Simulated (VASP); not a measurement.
Calculation: PBEsol GGA, VASP's PBE PAW potentials (set 64) (plane waves; VASP).

The input files of a VASP run:

File KPOINTS:
```
Automatic
0
gamma
 4 4 3
0 0 0
```

POSCAR:
```
GeS2
1
    5.8575054738     0.0000000000     0.4077345613
    0.0000000000     6.4904687758     0.0000000000
   -0.6174252792     0.0000000000     8.4653312613
Ge S
4 8
Direct
  0.2498606872   0.0006637495   0.0001170122
  0.7501393128   0.5006637495   0.4998829878
  0.7501393128   0.9993362505   0.9998829878
  0.2498606872   0.4993362505   0.5001170122
  0.9987899212   0.3087675599   0.3661584623
  0.0012100788   0.8087675599   0.1338415377
  0.0012100788   0.6912324401   0.6338415377
  0.9987899212   0.1912324401   0.8661584623
  0.4986167118   0.6879767996   0.3637551818
  0.5013832882   0.1879767996   0.1362448182
  0.5013832882   0.3120232004   0.6362448182
  0.4986167118   0.8120232004   0.8637551818
```

### INCAR
```
! general
SYSTEM   =  GeS2
PREC     =  Accurate
ENCUT    =  400   ! plane-wave cut-off (eV)
LREAL    =  .FALSE.   ! projection in real space or not
LASPH    =  .TRUE.   ! aspherical one-centre terms

! electronic loop
EDIFF    =  1E-7   ! SCF stop (eV)
NELM     =  100
ALGO     =  Normal
LMAXMIX  =  4   ! l cut-off of mixed one-centre charges

! smearing
ISMEAR   =  -5   ! tetrahedra, Bloechl

! functional
GGA      =  PS

! ions
ISIF     =  2   ! forces and stress, cell fixed

! output
LWAVE    =  .FALSE.
LCHARG   =  .TRUE.
LORBIT   =  11   ! lm-projected
NEDOS    =  601   ! DOS grid

! other
LEFG     =  .TRUE.
```

POTCAR, in this order: Ge_d S (PBE.64 set). Program: vasp_std.

What VASP printed:

File OUTCAR:
```
 ion  position               nearest neighbor table
   1  0.250  0.001  0.000-   6 2.23  10 2.23  12 2.23   8 2.23
   2  0.750  0.501  0.500-   5 2.23   9 2.23  11 2.23   7 2.23
   3  0.750  0.999  1.000-   8 2.23  12 2.23  10 2.23   6 2.23
   4  0.250  0.499  0.500-   7 2.23  11 2.23   9 2.23   5 2.23
   5  0.999  0.309  0.366-   2 2.23   4 2.23
   6  0.001  0.809  0.134-   1 2.23   3 2.23
   7  0.001  0.691  0.634-   4 2.23   2 2.23
   8  0.999  0.191  0.866-   3 2.23   1 2.23
   9  0.499  0.688  0.364-   2 2.23   4 2.23
  10  0.501  0.188  0.136-   1 2.23   3 2.23
  11  0.501  0.312  0.636-   4 2.23   2 2.23
  12  0.499  0.812  0.864-   3 2.23   1 2.23
  LATTYP: Found a simple monoclinic cell.
 ALAT       =     5.8716793039
 B/A-ratio  =     1.1053854340
 C/A-ratio  =     1.4455519698
 COS(beta)  =    -0.0033100180
 Subroutine PRICEL returns:
 Original cell was already a primitive cell.
 Subroutine GETGRP returns: Found  4 space group operations
The static configuration has the point symmetry S_2 .
 The point group associated with its full space group is C_2h.
The dynamic configuration has the point symmetry S_2 .
 Subroutine INISYM returns: Found  4 space group operations
 Subroutine IBZKPT returns following result:
 Found     21 irreducible k-points:

 Following reciprocal coordinates:
            Coordinates               Weight
  0.000000  0.000000  0.000000      1.000000
  0.250000  0.000000  0.000000      2.000000
  0.500000  0.000000  0.000000      1.000000
  0.000000  0.250000  0.000000      2.000000
  0.250000  0.250000  0.000000      4.000000
  0.500000  0.250000  0.000000      2.000000
  0.000000  0.500000  0.000000      1.000000
  0.250000  0.500000  0.000000      2.000000
  0.500000  0.500000  0.000000      1.000000
  0.000000  0.000000  0.333333      2.000000
  0.250000  0.000000  0.333333      2.000000
  0.500000  0.000000  0.333333      2.000000
 -0.250000  0.000000  0.333333      2.000000
  0.000000  0.250000  0.333333      4.000000
  0.250000  0.250000  0.333333      4.000000
  0.500000  0.250000  0.333333      4.000000
 -0.250000  0.250000  0.333333      4.000000
  0.000000  0.500000  0.333333      2.000000
  0.250000  0.500000  0.333333      2.000000
  0.500000  0.500000  0.333333      2.000000
 -0.250000  0.500000  0.333333      2.000000
   k-points           NKPTS =     21   k-points in BZ     NKDIM =     21   number of bands    NBANDS=     62
   number of dos      NEDOS =    601   number of ions     NIONS =     12
   total plane-waves  NPLWV =  94080
   dimension x,y,z NGX =    40 NGY =   42 NGZ =   56
   dimension x,y,z NGXF=    80 NGYF=   84 NGZF=  112
   ions per type =               4   8
   PREC   = accura    normal or accurate (medium, high low for compatibility)
   ISTART =      0    job   : 0-new  1-cont  2-samecut
   ICHARG =      2    charge: 1-file 2-atom 10-const
   ISPIN  =      1    spin polarized calculation?
   LNONCOLLINEAR =      F non collinear calculations
   LSORBIT =      F    spin-orbit coupling
   INIWAV =      1    electr: 0-lowe 1-rand  2-diag
   ENCUT  =  400.0 eV  29.40 Ry    5.42 a.u.   9.58 10.58 13.84*2*pi/ulx,y,z
   NELM   =    100;   NELMIN=  2; NELMDL= -5     # of ELM steps
   EDIFF  = 0.1E-06   stopping-criterion for ELM
   LREAL  =      F    real-space projection
   NLSPLINE    = F    spline interpolate recip. space projectors
   LMAXMIX     =    4 max onsite mixed and CHGCAR
   VOSKOWN=      0    Vosko Wilk Nusair interpolation
   EDIFFG = 0.1E-05   stopping-criterion for IOM
   NSW    =      0    number of steps for IOM
   NBLOCK =      1;   KBLOCK =      1    inner block; outer block
   IBRION =     -1    ionic relax: 0-MD 1-quasi-New 2-CG
...
```

### OSZICAR
```
       N       E                     dE             d eps       ncg     rms          rms(c)
DAV:   1     0.116545732174E+04    0.11655E+04   -0.40203E+04  3464   0.252E+03
DAV:   2     0.173906613655E+03   -0.99155E+03   -0.95497E+03  2732   0.780E+02
DAV:   3    -0.424613038339E+02   -0.21637E+03   -0.21240E+03  2972   0.208E+02
DAV:   4    -0.596364648246E+02   -0.17175E+02   -0.17024E+02  3184   0.717E+01
DAV:   5    -0.602614264138E+02   -0.62496E+00   -0.62329E+00  3352   0.130E+01    0.214E+01
DAV:   6    -0.586963978281E+02    0.15650E+01   -0.27669E+00  3700   0.121E+01    0.129E+01
DAV:   7    -0.584631800768E+02    0.23322E+00   -0.16470E+00  3624   0.478E+00    0.192E+00
DAV:   8    -0.584450649182E+02    0.18115E-01   -0.26118E-01  3556   0.372E+00    0.133E+00
DAV:   9    -0.584458580846E+02   -0.79317E-03   -0.12468E-02  3488   0.605E-01    0.458E-01
DAV:  10    -0.584455335716E+02    0.32451E-03   -0.22999E-03  3732   0.313E-01    0.469E-01
DAV:  11    -0.584457931322E+02   -0.25956E-03   -0.71414E-04  3336   0.123E-01    0.518E-02
DAV:  12    -0.584458064295E+02   -0.13297E-04   -0.21811E-05  3244   0.251E-02    0.201E-02
DAV:  13    -0.584458128083E+02   -0.63788E-05   -0.11056E-05  3232   0.226E-02    0.801E-03
DAV:  14    -0.584458131895E+02   -0.38119E-06   -0.92316E-07  3026   0.420E-03    0.763E-03
DAV:  15    -0.584458132052E+02   -0.15689E-07   -0.79464E-08  1752   0.213E-03
   1 F= -.58445813E+02 E0= -.58445813E+02  d E =0.000000E+00
```

File OUTCAR:
```
------------------------ aborting loop because EDIFF is reached ----------------------------------------
  FORCE on cell =-STRESS in cart. coord.  units (eV):
  Direction    XX          YY          ZZ          XY          YZ          ZX
  --------------------------------------------------------------------------------------
  Total       -0.2182611     -0.1062026     -0.0921064      0.0000000      0.0000000     -0.1343923
  in kB       -1.0810728     -0.5260338     -0.4562137      0.0000000      0.0000000     -0.6656609
  external PRESSURE =      -0.6877734 kB  Pullay stress =       0.0000000 kB
  volume of cell :      323.47
      direct lattice vectors                 reciprocal lattice vectors
     5.857505474  0.000000000  0.407734561     0.169858769  0.000000000  0.012388777
     0.000000000  6.490468776  0.000000000     0.000000000  0.154072076  0.000000000
    -0.617425279  0.000000000  8.465331261    -0.008181285  0.000000000  0.117532160
  FREE ENERGIE OF THE ION-ELECTRON SYSTEM (eV)
  ---------------------------------------------------
  free  energy   TOTEN  =       -58.4458132052 eV

  energy  without entropy=      -58.4458132052  energy(sigma->0) =      -58.44581321

 total charge

# of ion       s       p       d       tot
------------------------------------------
    1        1.066   1.198  10.175  12.439
    2        1.066   1.198  10.175  12.439
    3        1.066   1.198  10.175  12.439
    4        1.066   1.198  10.175  12.439
    5        1.356   2.327   0.000   3.683
    6        1.356   2.327   0.000   3.683
    7        1.356   2.327   0.000   3.683
    8        1.356   2.327   0.000   3.683
    9        1.356   2.327   0.000   3.683
   10        1.356   2.327   0.000   3.683
   11        1.356   2.327   0.000   3.683
   12        1.356   2.327   0.000   3.683
--------------------------------------------------
tot         15.115  23.407  40.699  79.221

 Electric field gradients after diagonalization (V/A^2)
 (convention: |V_zz| > |V_xx| > |V_yy|)
----------------------------------------------------------------------
 ion       V_xx      V_yy      V_zz     asymmetry (V_yy - V_xx)/ V_zz
----------------------------------------------------------------------
   1      18.619     5.720   -24.340       0.530
   2      18.619     5.720   -24.340       0.530
   3      18.619     5.720   -24.340       0.530
   4      18.619     5.720   -24.340       0.530
   5     134.269    37.653  -171.922       0.562
   6     134.269    37.653  -171.922       0.562
   7     134.269    37.653  -171.922       0.562
   8     134.269    37.653  -171.922       0.562
   9     134.915    37.068  -171.982       0.569
  10     134.915    37.068  -171.982       0.569
  11     134.915    37.068  -171.982       0.569
  12     134.915    37.068  -171.982       0.569
```
(Selected blocks of OUTCAR.)

The structure was generated: GeS2 was put into the baddeleyite type (P2_1/c), which need not be its known phase. It was relaxed first, which changed the volume by +63 %.
